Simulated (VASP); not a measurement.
Here is the system:

```
AlO48Si23
1.0
    5.00557    -8.66990     0.00000
    5.00557     8.66990     0.00000
    0.00000     0.00000    10.98665
Si O Al
23 48 1
Direct
  0.00000   0.23485   0.16667
  0.26515   0.26515   0.00000
  0.23485   0.00000   0.33333
  0.00000   0.23485   0.66667
  0.26515   0.26515   0.50000
  0.23485   0.00000   0.83333
  0.00000   0.73485   0.16667
  0.26515   0.76515   0.00000
  0.23485   0.50000   0.33333
  0.00000   0.73485   0.66667
  0.26515   0.76515   0.50000
  0.23485   0.50000   0.83333
  0.49442   0.23055   0.17001
  0.76515   0.26515   0.00000
  0.73485   0.00000   0.33333
  0.50000   0.23485   0.66667
  0.76628   0.26398   0.50202
  0.73485   0.00000   0.83333
  0.50000   0.73485   0.16667
  0.76515   0.76515   0.00000
  0.50000   0.73485   0.66667
  0.77038   0.76985   0.50035
  0.73485   0.50000   0.83333
  0.13345   0.20675   0.10712
  0.29325   0.42670   0.44045
  0.36655   0.07330   0.22622
  0.42670   0.29325   0.05955
  0.20675   0.13345   0.39288
  0.07330   0.36655   0.27378
  0.13345   0.20675   0.60712
  0.29325   0.42670   0.94045
  0.36655   0.07330   0.72622
  0.42670   0.29325   0.55955
  0.20675   0.13345   0.89288
  0.07330   0.36655   0.77378
  0.13345   0.70675   0.10712
  0.29325   0.92670   0.44045
  0.36655   0.57330   0.22622
  0.42670   0.79325   0.05955
  0.20675   0.63345   0.39288
  0.07330   0.86655   0.27378
  0.13345   0.70675   0.60712
  0.29325   0.92670   0.94045
  0.36655   0.57330   0.72622
  0.42670   0.79325   0.55955
  0.20675   0.63345   0.89288
  0.07330   0.86655   0.77378
  0.63345   0.20675   0.10712
  0.79786   0.43076   0.43945
  0.86655   0.07330   0.22622
  0.92670   0.29325   0.05955
  0.70675   0.13345   0.39288
  0.56730   0.36292   0.27648
  0.63345   0.20675   0.60712
  0.79325   0.42670   0.94045
  0.86655   0.07330   0.72622
  0.92670   0.29325   0.55955
  0.70675   0.13345   0.89288
  0.57330   0.36655   0.77378
  0.63345   0.70675   0.10712
  0.79325   0.92670   0.44045
  0.86764   0.57890   0.22967
  0.92670   0.79325   0.05955
  0.70485   0.63101   0.39040
  0.57330   0.86655   0.27378
  0.63345   0.70675   0.60712
  0.79325   0.92670   0.94045
  0.86655   0.57330   0.72622
  0.92670   0.79325   0.55955
  0.70675   0.63345   0.89288
  0.57330   0.86655   0.77378
  0.73842   0.50649   0.32899
```
Cell charge +2.

Method: PBE GGA, VASP's PBE PAW potentials (set 64) (plane waves; VASP 6.6.1). Numerical set-up: PREC = Normal, LREAL = Auto, ISYM = 0, NELECT = 381.0, EDIFF = 1E-5, 400 eV cut-off, 1×1×1 Γ-centred mesh, Gaussian smearing of 0.050 eV, potentials Si O Al. Starting moments (MAGMOM): 72*0.0139. The cell's moment is fixed (NUPDOWN = 1).

At this cut-off the stress carries a Pulay error, which pulls relaxed volumes low. The cell is charged, with a uniform compensating background. The supercell is sampled at Γ alone, which is coarse: total energies, pressure and levels can be off, energies of defects by several tenths of an eV.

**Question.** The ions are relaxed. What does this cell relax into?

**Answer.** 
```
AlO48Si23
1.0
    5.00557    -8.66990     0.00000
    5.00557     8.66990     0.00000
    0.00000     0.00000    10.98665
Si O Al
23 48 1
Cartesian
  1.20194   2.06802   1.82873
  2.57991  -0.00571  10.96040
  6.17016   6.60953   3.65674
  1.19782   2.00401   7.33183
  2.64417  -0.02913   5.48241
  6.16791   6.59869   9.15090
  3.71707   6.39534   1.77692
  5.17372   4.30285  10.97965
  3.69858   2.26309   3.66326
  8.67237  -2.29242   7.32381
  5.11558   4.33007   5.49483
  3.69932   2.26432   9.15708
  3.61361  -2.31139   1.78021
  5.16224  -4.32055   0.00248
  3.70753  -6.37316   3.66682
  3.68329  -2.27904   7.33397
  5.12076  -4.35825   5.54707
  3.71672  -6.37290   9.16127
  6.21208   2.03542   1.84370
  7.63824   0.01014  10.97768
  6.22422   2.10221   7.35375
  7.70368   0.05401   5.54727
  6.17715  -2.02709   9.15728
  1.68126   0.67464   1.14267
  3.58657   1.10990   4.80653
  2.17013  -2.59365   2.48252
  3.49860  -1.19790   0.59818
  1.69845  -0.68652   4.33145
  2.25431   2.53491   2.97358
  1.70410   0.62144   6.64431
  3.56015   1.08651  10.27162
  2.21894  -2.50623   7.99547
  3.60229  -1.16280   6.15115
  1.59690  -0.66669   9.84565
  2.26469   2.52872   8.44326
  4.25429   5.00922   1.13158
  6.05136   5.46448   4.80156
  4.75430   1.78811   2.51890
  6.11828   3.17595   0.68363
  4.18162   3.65069   4.35361
  4.73643   6.90406   2.94593
  4.15651   4.99142   6.63194
  6.12714   5.41362  10.26794
  4.78935   1.79605   8.04310
  6.08115   3.21986   6.18467
  4.18753   3.63995   9.86850
  4.70427   6.82497   8.49284
  4.17136  -3.69577   1.13626
  6.05027  -3.21439   4.88371
  4.75607  -6.84438   2.52030
  6.11720  -5.44081   0.69095
  4.16983  -4.98509   4.37846
  4.59714  -1.71991   2.91764
  4.18136  -3.69576   6.70130
  6.09147  -3.16996  10.31547
  4.76406  -6.93213   8.04498
  6.05190  -5.51799   6.19100
  4.25423  -4.99353   9.82073
  4.72172  -1.77326   8.47888
  6.71425   0.63921   1.17454
  8.67206   1.15970   4.84182
  7.26730  -2.50953   2.44046
  8.61771  -1.12866   0.62325
  6.70114  -0.50553   4.41028
  7.25553   2.52384   2.99465
  6.79767   0.71207   6.72801
  8.56765   1.16304  10.31481
  7.21164  -2.51959   7.99890
  8.62692  -1.11976   6.19158
  6.67837  -0.63681   9.83497
  7.28960   2.62608   8.46562
  6.14957  -1.97786   3.66325
```
Cell charge +2. The cell ends with 1.00 μB, on the first 30 sites 0.00 0.00 0.00 0.00 0.00 0.00 0.00 0.00 0.00 0.00 0.00 0.00 -0.01 0.00 0.00 0.00 0.00 0.00 0.00 0.00 0.00 -0.01 0.00 0.00 -0.02 0.06 0.06 -0.01 -0.01 -0.01 μB.

**Question.** How much energy does the relaxation gain?

**Answer.** The energy (σ→0) changes by -19.6 meV/atom, in 55 ionic steps. Part of this comes from the start, where the atoms around Al are displaced from their lattice sites. The first 25 steps:

```csv
step,E(σ→0) (eV),max force (eV/Å),pressure (GPa),volume (Å³)
1,-566.1251,6.890,-7.94,953.59
2,-561.7288,23.726,-4.76,953.59
3,-567.1091,2.591,-7.86,953.59
4,-567.1121,2.454,-7.89,953.59
5,-567.1526,2.420,-7.42,953.59
6,-567.2768,1.007,-7.71,953.59
7,-567.3597,1.019,-7.34,953.59
8,-567.3680,0.709,-7.45,953.59
9,-567.4086,0.636,-7.09,953.59
10,-567.4088,0.595,-7.12,953.59
11,-567.4379,0.377,-6.86,953.59
12,-567.4382,0.421,-6.83,953.59
13,-567.4640,0.293,-6.62,953.59
14,-567.4661,0.448,-6.54,953.59
15,-567.4867,0.208,-6.35,953.59
16,-567.4881,0.321,-6.28,953.59
17,-567.4988,0.204,-6.18,953.59
18,-567.4989,0.200,-6.18,953.59
19,-567.5067,0.160,-6.14,953.59
20,-567.5070,0.195,-6.13,953.59
21,-567.5118,0.137,-6.07,953.59
22,-567.5118,0.136,-6.07,953.59
23,-567.5147,0.092,-6.04,953.59
24,-567.5148,0.094,-6.04,953.59
25,-567.5167,0.071,-6.00,953.59
```

The cell is a supercell with a defect, built from SiO2 (quartz): Al_Si, charge +2. Al on a Si site is an acceptor, so this charge leaves three holes in the oxygen valence states. PBE tends to spread such holes over too many oxygens, and the relaxed structure rests on that. Only the spin state with 1 μB was run.
